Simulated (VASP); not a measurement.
SrZn₂As₂ (space group P-3m1): computed properties

Calculation: PBEsol GGA, VASP's PBE PAW potentials (set 64) (plane waves; VASP).

```json
{
  "space_group": "P-3m1 (164)",
  "cell": "a = b = 4.186 Å, c = 7.180 Å, α = β = 90.00°, γ = 120.00°",
  "volume_per_atom": "21.79 Å³/atom",
  "band gap (over mesh and band path)": "0.31 eV",
  "smallest direct gap (over mesh and band path)": "0.31 eV",
  "band_edge_character_without_spin_orbit_coupling": "direct, Γ to Γ",
  "band_gap_with_spin_orbit_coupling": "0.21 eV",
  "density": "5.61 g/cm³"
}
```

```cif
data_As2SrZn2
_chemical_formula_sum 'Sr1 Zn2 As2'
_space_group_name_H-M_alt 'P 1'
_space_group_IT_number 1
_cell_length_a 4.18612
_cell_length_b 4.18612
_cell_length_c 7.17967
_cell_angle_alpha 90.000
_cell_angle_beta 90.000
_cell_angle_gamma 120.000
loop_
_space_group_symop_operation_xyz
  'x, y, z'
loop_
_atom_site_label
_atom_site_type_symbol
_atom_site_fract_x
_atom_site_fract_y
_atom_site_fract_z
_atom_site_occupancy
Sr1 Sr 0.00000 0.00000 0.00000 1
Zn1 Zn 0.66667 0.33333 0.37082 1
Zn2 Zn 0.33333 0.66667 0.62918 1
As1 As 0.66667 0.33333 0.73017 1
As2 As 0.33333 0.66667 0.26983 1
```

The structure comes from a computed database's SrZn2As2 entry (P-3m1); how it stands against other phases isn't given here. It was relaxed first. Symmetry was kept, so distortions that lower it aren't found.
